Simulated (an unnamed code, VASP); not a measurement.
# Si2P4W (WSi2P4 monolayer): VASP beside the unnamed code, part 2 of 2

Aim: how closely do two programs agree when they are given the same cell, functional and k mesh? The cell is taken from a series of runs on this material, whose earlier steps may have relaxed, scaled, displaced or heated it; both programs get it as it stands.

VASP 6.6.1 and the unnamed code.

So far: Starting point; the unnamed code: single point, PBE with D3(BJ); VASP: single point, PBE with D3(BJ).

## (3) VASP: single point, PBE with D3(BJ) (continued)

Level of this step: PBE with D3(BJ); plane waves and PAW (P, Si, W) (VASP).

Numbers of over 12 decimals in the logs are rounded to 6 here.

OUTCAR, selected parts (step 3):

```text
ion  position               nearest neighbor table
   1  0.000  0.000  0.328-   5 2.23   5 2.23   5 2.23
   2  0.333  0.667  0.448-   5 2.24   7 2.44   7 2.44   7 2.44   3 2.87
   3  0.333  0.667  0.552-   6 2.24   7 2.44   7 2.44   7 2.44   2 2.87
   4  0.000  0.000  0.672-   6 2.23   6 2.23   6 2.23
   5  0.333  0.667  0.366-   1 2.23   1 2.23   1 2.23   2 2.24
   6  0.333  0.667  0.634-   4 2.23   4 2.23   4 2.23   3 2.24
   7  0.000  0.000  0.500-   2 2.44   3 2.44   2 2.44   3 2.44   2 2.44   3 2.44

  LATTYP: Found a hexagonal cell.
 ALAT       =     3.4202928510
 C/A-ratio  =     8.0194082669

 Subroutine GETGRP returns: Found 12 space group operations
 (whereof 12 operations were pure point group operations)

The static configuration has the point symmetry D_3h.

 Found     37 irreducible k-points:

   k-points           NKPTS =     37   k-points in BZ     NKDIM =     37   number of bands    NBANDS=     24

   dimension x,y,z NGX =    28 NGY =   28 NGZ =  210
   dimension x,y,z NGXF=    56 NGYF=   56 NGZF=  420

   ENCUT  =  520.0 eV  38.22 Ry    6.18 a.u.   6.36  6.36 51.00*2*pi/ulx,y,z

   NELECT =      34.0000    total number of electrons

 k-points in reciprocal lattice and weights: Automatic mesh
   0.00000000  0.00000000  0.00000000       0.003
   0.05555556  0.00000000  0.00000000       0.019
   0.11111111  0.00000000  0.00000000       0.019
   0.16666667 -0.00000000  0.00000000       0.019
   0.22222222  0.00000000  0.00000000       0.019
   0.27777778  0.00000000  0.00000000       0.019
   0.33333333 -0.00000000  0.00000000       0.019
   0.38888889 -0.00000000  0.00000000       0.019
   0.44444444  0.00000000  0.00000000       0.019
[...]
0.33333333  0.27777778  0.00000000       0.037
   0.33333333  0.33333333  0.00000000       0.006

 dipolmoment           0.000000      0.000000     -0.000000 electrons x Angstroem

 average (electrostatic) potential at core
       1 -88.1900       2 -88.2562       3 -88.2562       4 -88.1900       5 -89.6382
       6 -89.6382       7 -45.3398

 E-fermi :   0.5273

 k-point     1 :       0.0000    0.0000    0.0000
  band No.  band energies     occupation
    ...
     13      -0.7562      2.00000
     14      -0.7562      2.00000
     15      -0.6761      2.00000
     16      -0.6761      2.00000
     17      -0.2799      2.00000
     18       2.8077      0.00000
     19       2.8077      0.00000
     20       3.0705      0.00000
     21       3.0705      0.00000
     22       3.6629      0.00000
    ...

 k-point     2 :       0.0556    0.0000    0.0000
  band No.  band energies     occupation
    ...
     13      -1.1304      2.00000
     14      -0.8604      2.00000
     15      -0.8524      2.00000
     16      -0.7647      2.00000
     17      -0.2596      2.00000
     18       2.7031      0.00000
     19       2.9089      0.00000
     20       2.9130      0.00000
     21       3.1085      0.00000
     22       3.9047      0.00000
    ...

 k-point     3 :       0.1111    0.0000    0.0000
  band No.  band energies     occupation
    ...
     13      -1.6000      2.00000
     14      -1.0974      2.00000
     15      -0.9914      2.00000
     16      -0.9616      2.00000
     17      -0.2981      2.00000
     18       2.4717      0.00000
     19       2.5533      0.00000
     20       3.1215      0.00000
     21       3.1613      0.00000
     22       3.7671      0.00000
    ...

 Edisp (eV)   -2.51802

  Total      -0.24236    -0.24236    -0.29651     0.00000     0.00000     0.00000
  in kB      -1.39739    -1.39739    -1.70956     0.00000     0.00000     0.00000
  external pressure =       -1.50 kB  Pullay stress =        0.00 kB

  energy-cutoff  :      520.00
  volume of cell :      277.88
      direct lattice vectors                 reciprocal lattice vectors
     3.420292851  0.000000000  0.000000000     0.292372625  0.168801414  0.000000000
    -1.710146426  2.962060497  0.000000000     0.000000000  0.337602828  0.000000000
     0.000000000  0.000000000 27.428724765     0.000000000  0.000000000  0.036458130

 POSITION                                       TOTAL-FORCE (eV/Angst)
 -----------------------------------------------------------------------------------
      0.00000      0.00000      9.00000        -0.000000      0.000000      0.031865
     -0.00000      1.97471     12.27861         0.000000     -0.000000      0.025786
     -0.00000      1.97471     15.15012         0.000000     -0.000000     -0.025786
      0.00000      0.00000     18.42872        -0.000000      0.000000     -0.031865
     -0.00000      1.97471     10.04134         0.000000      0.000000     -0.015617
     -0.00000      1.97471     17.38738        -0.000000      0.000000      0.015617
      0.00000      0.00000     13.71436         0.000000      0.000000      0.000000
 -----------------------------------------------------------------------------------
    total drift:                                0.000000     -0.000000     -0.000000

  FREE ENERGIE OF THE ION-ELECTRON SYSTEM (eV)
  ---------------------------------------------------
  free  energy   TOTEN  =       -49.7483107356 eV

  energy  without entropy=      -49.7483107354  energy(sigma->0) =      -49.74831074

 vacuum level on the upper side and lower side of the slab         5.299         5.299

 total charge
# of ion       s       p       d       tot
------------------------------------------
    1        1.067   1.493   0.000   2.560
    2        1.017   1.526   0.000   2.543
    3        1.017   1.526   0.000   2.543
    4        1.067   1.493   0.000   2.560
    5        0.742   0.918   0.000   1.660
    6        0.742   0.918   0.000   1.660
    7        0.565   0.649   4.297   5.511
--------------------------------------------------
tot          6.217   8.521   4.297  19.035

[... 3 further parts left out ...]
```

The data set W keeps the semicore shell frozen, which is cheaper and a little less accurate.

## (4) Differences

Known differences besides the potentials themselves: the data sets hold 42 valence electrons in the unnamed code (on its PAW soft_1 files) and 34 in VASP; the cutoff is 420 eV in the unnamed code and 520 eV in VASP. Total energies have different zeros and are not compared.

Both answers:

```tsv
quantity	unnamed code	VASP	difference
gap on the k mesh (eV)	0.937	0.940	-0.003
```

A gap on the mesh is an upper bound, since the band edges may lie between its points; neither run holds spin-orbit coupling, which can move the band edges of a compound of W. Where the cell holds vacuum, a pressure given here is an average over it and none of the material.

## (5) Summary of results

| Property | Result |
| --- | --- |
| difference in gap on the k mesh (single point, PBE with D3(BJ)) | -0.0029 eV |

In words: The difference in gap on the k mesh is -0.0029 eV (single point, PBE with D3(BJ)), within the 0.08 eV picked in this series as the mark of a large difference. The data sets hold unlike numbers of valence electrons (42 in the unnamed code and 34 in VASP), so part of the differences may come from the potentials. How closely two codes agree says nothing of how well the functional describes the real material.

Wall times of the underlying runs (Si2P4W, 7 atoms, k-mesh 18×18×1), on shared hosts:

| program | run | level | cutoff | hardware | wall time |
| --- | --- | --- | --- | --- | --- |
| VASP | SCF | PBE+D3(BJ) | 520 eV | 2 MPI ranks of Intel Xeon 6975P-C (Granite Rapids) | not given |
| unnamed code | SCF, bands and DOS | PBE-D3(BJ) | 420 eV | 2 threads of Arm Neoverse V2 | 28 s |

[Lines on the potential files, build, host, timing and source positions are cut from VASP's logs without a mark.]

[Logs are printed without paths, hosts, clocks, repeated set-up lines and the standing remarks that a program may print on its own settings, such as how far it seeks lower states.]

[Hosts, paths, dates, database ids (printed as entryN), source tags and the programs' standing remarks are cut or masked in the printed files.]

[VASP runs that did not converge can be left out without a line of their own.]
